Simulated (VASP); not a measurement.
# HOs12 (a cell with a defect) in VASP: notebook, part 2 of 2

VASP 6.6.1.

### Step 3. Single point, PBE

INCAR

```
SYSTEM = HOs12
ALGO     = Normal         ! electronic algorithm
EDIFF    = 1E-6           ! SCF threshold, eV
ENCUT    = 520            ! plane-wave cutoff, eV
GGA      = PE             ! functional
ISIF     = 2              ! what is computed and relaxed
ISMEAR   = -1             ! smearing method
LASPH    = .True.         ! aspherical terms in the spheres
LCHARG   = .False.        ! write CHGCAR
LREAL    = .False.        ! projectors in reciprocal space
LWAVE    = .False.        ! write WAVECAR
NBANDS   = 60             ! bands
NELM     = 100            ! most SCF steps
PREC     = Accurate       ! precision mode
SIGMA    = 0.05           ! smearing width, eV
```

KPOINTS

```
k-points
0
Gamma
  2 2 3
  0 0 0
```

POSCAR

```
HOs12
1.0
    5.4800000000      0.0000000000      0.0000000000
   -4.1100000000      7.1187290000      0.0000000000
    0.0000000000      0.0000000000      4.3264600000
Os H
12 1
Direct
   -0.0369236913     -0.0074311018      0.0209409078
    0.1781132130      0.2247592232      0.4897999750
   -0.0125308265      0.3453846888      0.0252862617
    0.1836512251      0.5593695167      0.5010331772
   -0.0214010950      0.6674506081      0.0098463871
    0.1527668097      0.8842730212      0.4667095038
    0.4976186891      0.0089903689     -0.0080204139
    0.6629448138      0.1957512359      0.4894763849
    0.5140866958      0.3411423584      0.0176587788
    0.6682757225      0.5403773623      0.5239618533
    0.5347205959      0.6790678505     -0.0045764898
    0.6769967960      0.8980395236      0.4787054543
    0.2522796282      0.0594628620      0.8455411584
```

Potentials or basis: VASP PAW PBE potentials, release 64 (Os, H).

Started as:

```sh
$ cat potpaw_PBE.64/Os/POTCAR potpaw_PBE.64/H/POTCAR > POTCAR
$ mpirun -np 1 vasp_std > vasp.out
```

OUTCAR:

```text
SYSTEM = HOs12
   EDIFF = 1E-6
   ENCUT = 520
   GGA = PE
   ISIF = 2
   ISMEAR = -1
   LASPH = .True.
   LREAL = .False.
   NELM = 100
   PREC = Accurate

 ion  position               nearest neighbor table
   1  0.963  0.993  0.021-  13 1.59  12 2.40  11 2.47   6 2.55   7 2.62   2 2.63  12 2.71   5 2.72
                             3 2.84   2 2.84   7 2.87   6 2.92   9 2.95
   2  0.178  0.225  0.490-   9 2.59   1 2.63  10 2.65   3 2.67   8 2.71  12 2.72   6 2.73   4 2.74
                             8 2.78   9 2.79   1 2.84   3 2.91
   3  0.987  0.345  0.025-   8 2.55   4 2.57   9 2.58   5 2.67   2 2.67   7 2.73   4 2.74   8 2.80
                             1 2.84  11 2.88   9 2.90   2 2.91
   4  0.184  0.559  0.501-   3 2.57  11 2.71   2 2.74  10 2.74   3 2.74  12 2.75  11 2.75   5 2.75
                            10 2.75   6 2.76   5 2.81   8 2.92
   5  0.979  0.667  0.010-  11 2.48   6 2.51  10 2.57   9 2.62   3 2.67  10 2.67   1 2.72   4 2.75
                             4 2.81   6 2.81   7 2.83  11 3.00
   6  0.153  0.884  0.467-  13 2.07   5 2.51   1 2.55   7 2.63  12 2.67   8 2.69   2 2.73  10 2.76
                             4 2.76   7 2.80   5 2.81  12 2.82   1 2.92
   7  0.498  0.009  0.992-  13 1.71   8 2.53   8 2.55   1 2.62   6 2.63  12 2.67   9 2.69   3 2.73
                            12 2.76   6 2.80  11 2.82   5 2.83   1 2.87
   8  0.663  0.196  0.489-  12 2.49   7 2.53   7 2.55   3 2.55   6 2.69   9 2.69   2 2.71   2 2.78
                             3 2.80  10 2.82   9 2.88   4 2.92
   9  0.514  0.341  0.018-  10 2.56   3 2.58   2 2.59  10 2.61   5 2.62   7 2.69   8 2.69  11 2.72
                             2 2.79   8 2.88   3 2.90   1 2.95
  10  0.668  0.540  0.524-   9 2.56   5 2.57   9 2.61  11 2.61   2 2.65   5 2.67   4 2.74   4 2.75
                             6 2.76  11 2.81   8 2.82  12 2.92
  11  0.535  0.679  0.995-   1 2.47   5 2.48  12 2.61  10 2.61   4 2.71   9 2.72  12 2.73   4 2.75
                            10 2.81   7 2.82   3 2.88   5 3.00
  12  0.677  0.898  0.479-   1 2.40   8 2.49  11 2.61   6 2.67   7 2.67   1 2.71   2 2.72  11 2.73
                             4 2.75   7 2.76   6 2.82  10 2.92
  13  0.252  0.059  0.846-   1 1.59   7 1.71   6 2.07

  LATTYP: Found a simple monoclinic cell.
 ALAT       =     5.4800000000
 B/A-ratio  =     0.7895000000
[... 178 lines left out ...]
 number of electron      97.0000005 magnetization

 Free energy of the ion-electron system (eV)
  ---------------------------------------------------
  ext. energy  EPLUGINS =         0.00000000
  ---------------------------------------------------
  free energy    TOTEN  =      -134.15763878 eV

  energy without entropy =     -134.08363594  energy(sigma->0) =     -134.12063736

 E-fermi :   9.6029     XC(G=0): -14.0406

 val. band max:        9.5742128023   @ k =   0.5000   0.5000   0.3333
 cond. band min:       9.6333038477   @ k =   0.0000   0.0000   0.3333
 fundamental gap:      0.0590910454
 Fermi energy:         9.6028648762

 k-point     1 :       0.0000    0.0000    0.0000
  band No.  band energies     occupation
      1      -2.1976      2.00000
      2       0.1520      2.00000
      3       1.6667      2.00000
      4       1.8895      2.00000
      5       2.1586      2.00000
      6       2.2959      2.00000
[... 493 lines left out ...]
     59      11.5590      0.00000
     60      11.7083      0.00000

------------------------ aborting loop because EDIFF is reached ----------------------------------------

  FORCE on cell =-STRESS in cart. coord.  units (eV):
  Direction    XX          YY          ZZ          XY          YZ          ZX
  --------------------------------------------------------------------------------------
  -------------------------------------------------------------------------------------
  Total       22.2925028     23.2640060     26.3926556      2.4152403     -0.2104734     -3.0186820
  in kB      211.6185341    220.8408304    250.5405127     22.9274215     -1.9979846    -28.6557797
  external PRESSURE =     227.6666257 kB  Pullay stress =       0.0000000 kB

 VOLUME and BASIS-vectors are now :
 -----------------------------------------------------------------------------
  energy-cutoff  :      520.00
  volume of cell :      168.78
      direct lattice vectors                 reciprocal lattice vectors
     5.480000000  0.000000000  0.000000000     0.182481752  0.105355886  0.000000000
    -4.110000000  7.118729000  0.000000000     0.000000000  0.140474514  0.000000000
     0.000000000  0.000000000  4.326460000     0.000000000  0.000000000  0.231135848

 POSITION                                       TOTAL-FORCE (eV/Angst)
 -----------------------------------------------------------------------------------
      1.19820      7.06583      0.09060         0.152549      1.643015     -2.300121
      0.05230      1.60000      2.11910        -0.890035     -0.238067      1.001816
      3.99180      2.45870      0.10940         2.647919     -0.398192     -2.014547
     -1.29260      3.98200      2.16770        -0.934608      0.334416      0.807504
      2.61950      4.75140      0.04260         3.120113     -0.538548     -1.013271
     -2.79720      6.29490      2.01920         1.113644      0.379385      2.291697
      2.69000      0.06400      4.29176         1.625373     -2.064066      0.515419
      2.82840      1.39350      2.11770        -2.201700      3.691050      1.079669
      1.41510      2.42850      0.07640        -0.477302      0.168092     -0.491660
      1.44120      3.84680      2.26690        -0.496233      1.075613     -1.131982
      0.13930      4.83410      4.30666        -3.386444     -2.359308     -0.649071
      0.01900      6.39290      2.07110        -1.639961     -2.972325      3.501336
      1.13810      0.42330      3.65820         1.366682      1.278933     -1.596789
 -----------------------------------------------------------------------------------
    total drift:                                0.000214     -0.000080     -0.000030

  FREE ENERGIE OF THE ION-ELECTRON SYSTEM (eV)
  ---------------------------------------------------
  free  energy   TOTEN  =      -134.1576387766 eV

  energy  without entropy=     -134.0836359401  energy(sigma->0) =     -134.12063736
```

OSZICAR:

```text
N       E                     dE             d eps       ncg     rms          rms(c)
DAV:   1     0.822423729981E+03    0.82242E+03   -0.44957E+04   976   0.156E+03
DAV:   2    -0.514536234977E+02   -0.87388E+03   -0.83832E+03   964   0.561E+02
DAV:   3    -0.136624550935E+03   -0.85171E+02   -0.79256E+02  1328   0.116E+02
DAV:   4    -0.142004828003E+03   -0.53803E+01   -0.52328E+01  1320   0.346E+01
[... 11 lines left out ...]
DAV:  16    -0.134157655316E+03    0.14751E-04   -0.30355E-05  1640   0.346E-02    0.146E-02
DAV:  17    -0.134157644680E+03    0.10636E-04   -0.82763E-06  1296   0.159E-02    0.679E-03
DAV:  18    -0.134157641309E+03    0.33711E-05   -0.16432E-06   648   0.971E-03    0.446E-03
DAV:  19    -0.134157639346E+03    0.19627E-05   -0.71566E-07   648   0.533E-03    0.188E-03
DAV:  20    -0.134157638777E+03    0.56958E-06   -0.22601E-07   608   0.282E-03
   1 F= -.13415764E+03 E0= -.13412064E+03  d E =-.740028E-01
```

stdout:

```text
POSCAR found type information on POSCAR OsH
 POSCAR found :  2 types and      13 ions
 scaLAPACK will be used
 LDA part: xc-table for (Slater+PW92), standard interpolation
 POSCAR, INCAR and KPOINTS ok, starting setup
 FFT: planning ... GRIDC
 FFT: planning ... GRID_SOFT
 FFT: planning ... GRID
 WAVECAR not read
 entering main loop
```

It took 72 s on 1 thread of Intel Xeon 6975P-C (Granite Rapids), shared host; peak memory 0.3 GiB.

What came out:

* Free energy: -134.1576 eV
* Pressure: 22.8 GPa
* Largest force: 4.877 eV/Å
* Band gap on the k mesh: zero (an odd number of electrons rules out a gap without spin polarisation)

Forces in eV/Å, atoms in the order of the input:
```
Os   0.153  1.643 -2.300
Os  -0.890 -0.238  1.002
Os   2.648 -0.398 -2.015
Os  -0.935  0.334  0.808
Os   3.120 -0.539 -1.013
Os   1.114  0.379  2.292
Os   1.625 -2.064  0.515
Os  -2.202  3.691  1.080
Os  -0.477  0.168 -0.492
Os  -0.496  1.076 -1.132
Os  -3.386 -2.359 -0.649
Os  -1.640 -2.972  3.501
H    1.367  1.279 -1.597
```

Levels at points of the mesh, in eV from the Fermi level:
| k point | band 45 | band 46 | band 47 | band 48 | band 49 | band 50 | band 51 | band 52 | band 53 | band 54 |
| --- | --- | --- | --- | --- | --- | --- | --- | --- | --- | --- |
| (0.00, 0.00, 0.00) | -0.29 | -0.11 | 0.24 | 0.26 | 0.52 | 0.59 | 0.73 | 0.89 | 1.12 | 1.19 |
| (0.50, 0.00, 0.00) | -1.02 | -0.73 | -0.64 | -0.39 | -0.25 | -0.16 | -0.07 | 0.22 | 0.69 | 0.78 |
| (0.00, 0.50, 0.00) | -1.49 | -1.42 | -1.20 | -1.06 | 0.76 | 0.89 | 1.59 | 1.70 | 1.78 | 1.89 |
| (0.50, 0.50, 0.00) | -1.36 | -1.15 | -0.73 | -0.58 | -0.43 | -0.14 | 0.10 | 0.51 | 1.00 | 1.09 |

Caveat: the k points lie up to 0.58 Å⁻¹ apart, too coarse for converged energies and pressures of a metal; the atoms stand as in a frame of molecular dynamics; spin-orbit coupling is left out, which moves the levels of the heavy elements.

### Step 4. Single point, PBE

INCAR

```
PREC = Accurate
ENCUT = 520
EDIFF = 1E-7
ISMEAR = -1
SIGMA = 0.05
LREAL = F
LASPH = T
NELM = 80
ALGO = Normal
ISIF = 2
LWAVE = F
LCHARG = F
GGA = PE
NBANDS = 60
```

KPOINTS

```
Automatic mesh
0
Gamma
  2 2 3
```

POSCAR

```
HOs12
1.0
    5.4800000000      0.0000000000      0.0000000000
   -4.1100000000      7.1187290000      0.0000000000
    0.0000000000      0.0000000000      4.3264600000
Os H
12 1
Direct
   -0.0235954985     -0.0010957012      0.0193229569
    0.1403703770      0.2020023518      0.4938217388
    0.0227456793      0.3491353583     -0.0465045326
    0.1761990279      0.5645670737      0.4948618501
    0.0071783450      0.6762864551      0.0099157279
    0.1836799640      0.8982642829      0.5200787711
    0.4924802534      0.0048885131      0.0079510732
    0.6782233210      0.2119619949      0.5020964021
    0.5079919030      0.3577604935      0.0196234335
    0.6618877392      0.5358259880      0.5196164994
    0.5056547889      0.6639387452     -0.0255405112
    0.6448269064      0.8731755346      0.4962255516
    0.3762817618      0.1432418624      0.7228773639
```

Started as:

```sh
$ cat potpaw_PBE.64/Os/POTCAR potpaw_PBE.64/H/POTCAR > POTCAR
$ mpirun -np 1 vasp_std > vasp.out
```

It took 76 s on 1 thread of Intel Xeon 6975P-C (Granite Rapids), shared host; peak memory 0.3 GiB.

The run converged. Its results:

| Property | Result |
| --- | --- |
| Free energy | -134.8644 eV |
| Pressure | 19.5 GPa |
| Largest force | 3.986 eV/Å |
| Band gap on the k mesh | zero (an odd number of electrons rules out a gap without spin polarisation) |

Forces on the atoms (eV/Å):
```
Os   1.187 -0.289 -1.336
Os   0.471  2.450 -0.043
Os  -0.992 -0.733  3.790
Os  -0.221 -1.355 -0.605
Os  -0.134 -0.868 -0.525
Os  -1.695 -2.006 -1.542
Os   1.523 -0.185  0.603
Os  -0.857  0.986 -1.384
Os   1.870 -3.365 -0.017
Os  -0.499  2.872 -1.279
Os  -0.521  0.802  2.137
Os   0.462  1.731 -0.413
H   -0.592 -0.040  0.614
```

Stress tensor (GPa, compression positive):
```
13.99  0.29  0.67
 0.29 22.65  0.51
 0.67  0.51 21.93
```

Levels at points of the mesh, in eV from the Fermi level:
```
           k point  band 46  band 47  band 48  band 49  band 50  band 51  band 52  band 53
(0.00, 0.00, 0.00)    -0.19     0.12     0.46     0.61     0.62     0.67     0.84     0.94
(0.50, 0.00, 0.00)    -0.81    -0.78    -0.48    -0.38    -0.24    -0.05     0.24     0.53
(0.00, 0.50, 0.00)    -1.38    -1.24    -1.16     0.51     0.74     1.25     1.65     1.75
(0.50, 0.50, 0.00)    -1.10    -0.69    -0.60    -0.43    -0.16     0.07     0.34     0.83
```

Caveat: the k points lie up to 0.58 Å⁻¹ apart, too coarse for converged energies and pressures of a metal; the atoms stand as in a frame of molecular dynamics; spin-orbit coupling is left out, which moves the levels of the heavy elements.

### Step 5. Overview

```tsv
cell	gap on the mesh (eV)	pressure (GPa)	largest force (eV/Å)
as given, atomic positions A	none	22.3	3.69
as given, atomic positions B	none	22.8	4.88
as given, atomic positions C	none	19.5	3.99
```

Alike in all rows: task single point; level PBE; potentials or basis VASP PAW PBE potentials, release 64 (Os, H); no spin polarisation; k mesh 2 × 2 × 3; cutoff (eV) 520; smearing fermi-dirac 0.05 eV.

Caveats: all runs use coarse meshes; the atoms stand as in a frame of molecular dynamics; spin-orbit coupling is left out, which moves the levels of the heavy elements.

Total energies depend on the potentials used, so only differences within one code and one set of settings carry meaning.
